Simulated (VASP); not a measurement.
These are PBEsol GGA, VASP's PBE PAW potentials (set 64) (plane waves; VASP) values and carry that method's errors.

The input files of a VASP run:

File KPOINTS:
```
Automatic mesh
0
gamma
15 15 15
0 0 0
```

### INCAR
```
SYSTEM = ZrN
PREC = Normal
ENCUT = 450
EDIFF = 1E-5
NELM = 100
ALGO = Fast
LREAL = .FALSE.
LASPH = .TRUE.
ISMEAR = 1
SIGMA = 0.1
GGA = PS
LMAXMIX = 4
LWAVE = .FALSE.
LCHARG = .FALSE.
NELMIN = 4
IBRION = 2
ISIF = 2
NSW = 20
EDIFFG = -0.03
```

File POSCAR:
```
ZrN
1
    0.0000000000     2.2770257643     2.2770257643
    2.2770257643     0.0000000000     2.2770257643
    2.2770257643     2.2770257643     0.0000000000
Zr N
1 1
Direct
  0.0000000000   0.0000000000   0.0000000000
  0.5000000000   0.5000000000   0.5000000000
```

POTCAR, in this order: Zr_sv N (PBE.64 set). Program: vasp_std.

Output of the run:

### OSZICAR
```
       N       E                     dE             d eps       ncg     rms          rms(c)
DAV:   1     0.118373819536E+03    0.11837E+03   -0.88156E+03  2880   0.126E+03
DAV:   2    -0.184676740917E+02   -0.13684E+03   -0.13072E+03  3400   0.351E+02
DAV:   3    -0.245342639144E+02   -0.60666E+01   -0.59470E+01  3936   0.704E+01
DAV:   4    -0.247565724620E+02   -0.22231E+00   -0.22219E+00  3884   0.130E+01
DAV:   5    -0.247610337098E+02   -0.44612E-02   -0.44608E-02  3968   0.163E+00    0.237E+01
RMM:   6    -0.215242394479E+02    0.32368E+01   -0.12106E+01  2955   0.220E+01    0.110E+01
RMM:   7    -0.215486766961E+02   -0.24437E-01   -0.14797E+00  3349   0.907E+00    0.631E+00
RMM:   8    -0.215415800642E+02    0.70966E-02   -0.32535E-01  3426   0.386E+00    0.649E-01
RMM:   9    -0.215501993779E+02   -0.86193E-02   -0.17704E-01  3858   0.214E+00    0.528E-01
RMM:  10    -0.215509654506E+02   -0.76607E-03   -0.42297E-02  3544   0.141E+00    0.225E-01
RMM:  11    -0.215532513081E+02   -0.22859E-02   -0.22752E-02  4146   0.767E-01    0.137E-01
RMM:  12    -0.215537418585E+02   -0.49055E-03   -0.59464E-03  4190   0.385E-01    0.109E-01
RMM:  13    -0.215540673088E+02   -0.32545E-03   -0.30631E-03  3926   0.217E-01    0.140E-01
RMM:  14    -0.215542592014E+02   -0.19189E-03   -0.11053E-03  4025   0.204E-01    0.241E-01
RMM:  15    -0.215539713650E+02    0.28784E-03   -0.82186E-04  3412   0.306E-01    0.426E-02
RMM:  16    -0.215539825923E+02   -0.11227E-04   -0.44030E-04  3577   0.192E-01    0.449E-02
RMM:  17    -0.215539899328E+02   -0.73405E-05   -0.96511E-05  2865   0.591E-02
   1 F= -.21553990E+02 E0= -.21554023E+02  d E =-.215540E+02
```

**OUTCAR**
```
------------------------ aborting loop because EDIFF is reached ----------------------------------------
  FORCE on cell =-STRESS in cart. coord.  units (eV):
  Direction    XX          YY          ZZ          XY          YZ          ZX
  --------------------------------------------------------------------------------------
  Total       -0.0655292     -0.0655292     -0.0655292     -0.0000000      0.0000000     -0.0000000
  in kB       -4.4464339     -4.4464339     -4.4464339     -0.0000000      0.0000000     -0.0000000
  external PRESSURE =      -4.4464339 kB  Pullay stress =       0.0000000 kB
  volume of cell :       23.61
      direct lattice vectors                 reciprocal lattice vectors
     0.000000000  2.277025764  2.277025764    -0.219584692  0.219584692  0.219584692
     2.277025764  0.000000000  2.277025764     0.219584692 -0.219584692  0.219584692
     2.277025764  2.277025764  0.000000000     0.219584692  0.219584692 -0.219584692
  FREE ENERGIE OF THE ION-ELECTRON SYSTEM (eV)
  ---------------------------------------------------
  free  energy   TOTEN  =       -21.5539899328 eV

  energy  without entropy=      -21.5540900164  energy(sigma->0) =      -21.55402329

 reached required accuracy - stopping structural energy minimisation
```
(Selected blocks of OUTCAR.)

At this cut-off the stress carries a Pulay error, which pulls relaxed volumes low.

The compound is ZrN in the rock salt structure. It was relaxed first. The electron count is odd and the run is not spin-polarised, which forces a metal.
